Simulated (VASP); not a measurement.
# SrO in VASP: how settings move the PBE single point

The PBE single point of SrO built on the rocksalt prototype, under -1.0 % biaxial strain in x and y, free along z is repeated with altered inputs. Which of them can be trusted?

Program: VASP 6.6.1. PAW datasets, plane waves. Computed at 0 K without zero-point motion; spin polarisation is off.

### Step 1. The system as given

The cell comes from an earlier relaxation with r2SCAN in another program, then strained, with the atoms relaxed again.

The symmetry is I4/mmm (No. 139, tetragonal); a = 3.612 Å, c = 5.188 Å in the conventional setting, 16.92 Å³ an atom. Sr has 6 O at 2.55–2.59 Å; O has 6 Sr at 2.55–2.59 Å.

Coordinates:

```cif
data_structure
_symmetry_space_group_name_H-M 'P 1'
_symmetry_Int_Tables_number 1
_cell_length_a 3.6403
_cell_length_b 3.6403
_cell_length_c 3.6120
_cell_angle_alpha 60.256
_cell_angle_beta 60.256
_cell_angle_gamma 59.487
_cell_volume 33.84
loop_
_atom_site_label
_atom_site_type_symbol
_atom_site_fract_x
_atom_site_fract_y
_atom_site_fract_z
_atom_site_occupancy
Sr1 Sr 0.00000 0.00000 0.00000 1
O1 O 0.50000 0.50000 0.50000 1
```

### Step 2. Reference

Input file INCAR:

```
ENCUT = 520.000000
SIGMA = 0.020000
EDIFF = 1.00e-07
GGA = PE
PREC = Accurate
IBRION = -1
ISIF = 2
ISMEAR = -1
NBANDS = 15
NELM = 120
NSW = 0
LASPH = .TRUE.
LCHARG = .FALSE.
LWAVE = .FALSE.
LREAL = .FALSE.
```

Input file KPOINTS:

```
KPOINTS created by Atomic Simulation Environment
0
Gamma
8 8 8
0 0 0
```

Input file POSCAR:

```
Sr O
 1.0000000000000000
     0.0000000000000000    2.5540934026000000    2.5938804082000000
     2.5540934026000000    0.0000000000000000    2.5938804082000000
     2.5540934026000000    2.5540934026000000    0.0000000000000000
 Sr  O
   1   1
Cartesian
  0.0000000000000000  0.0000000000000000  0.0000000000000000
  2.5540934026000000  2.5540934026000000  2.5938804082000000
```

A file KPOINTS_OPT adds named points for the levels; it doesn't enter the self-consistent loop.

Potentials: the recommended PBE PAW datasets, 16 valence electrons.

Started as:

```console
$ mpirun -np 1 vasp_std
```

### Step 3. Variant 1

INCAR is that of step 2.

Input file KPOINTS:

```
KPOINTS created by Atomic Simulation Environment
0
Monkhorst-Pack
8 8 8
0 0 0
```

POSCAR is that of step 2.

### Step 4. Variant 2

Input file INCAR:

```
ENCUT = 520.000000
SIGMA = 0.020000
EDIFF = 1.00e-07
PREC = Accurate
IBRION = -1
ISIF = 2
ISMEAR = -1
NELM = 120
NSW = 0
LASPH = .TRUE.
LCHARG = .FALSE.
LWAVE = .FALSE.
LREAL = .FALSE.
GGA = PE
NBANDS = 9
```

KPOINTS is that of step 2.

POSCAR is that of step 2.

### Step 5. Variant 3

Edit INCAR of step 2 so:

```diff
@@ -2,4 +2,2 @@
 SIGMA = 0.020000
-EDIFF = 1.00e-07
-GGA = PE
 PREC = Accurate
@@ -15 +13,3 @@
 LREAL = .FALSE.
+EDIFF = 1e-09
+GGA = RP
```

KPOINTS is that of step 2.

POSCAR is that of step 2.

### Step 6. Variant 4

Edit INCAR of step 2 so:

```diff
@@ -8,4 +8,2 @@
 ISMEAR = -1
-NBANDS = 15
-NELM = 120
 NSW = 0
@@ -15 +13,3 @@
 LREAL = .FALSE.
+NELM = 77
+NBANDS = 7
```

KPOINTS is that of step 2.

POSCAR is that of step 2.

What does the calculation give? Wanted: for each run, changed; ending; energy change; pressure; electronic steps; usable.

As calculated:

| run | changed | ending | energy change (meV/atom) | pressure (GPa) | gap on the mesh (eV; negative: overlap) | electronic steps | time | usable |
| --- | --- | --- | --- | --- | --- | --- | --- | --- |
| ref. | – | converged | 0 | 3.9 | 3.23 | 15 | 24 s | yes |
| 1 | shifted mesh | converged | 0.0 | 3.9 | 3.41 | 15 | 57 s | yes |
| 2 | NBANDS = 9 | converged | 0.0 | 3.9 | 3.23 | 15 | 18 s | yes |
| 3 | EDIFF = 1e-09, GGA = RP | converged | – | 6.9 | 3.34 | 19 | 32 s | yes |
| 4 | NBANDS = 7 | refused | – | – | – | – | 0.8 s | no |

**Reading.** Of 4 altered inputs, 1 gave no result, 3 gave usable results.

Timing: 4 of the runs behind this (VASP; inputs of 2 atoms) took 18 to 57 s of wall time each, on one MPI rank of Intel Xeon Platinum 8488C. For example: PBE single point, 24 s. The hosts were shared with other jobs, which can slow a run.
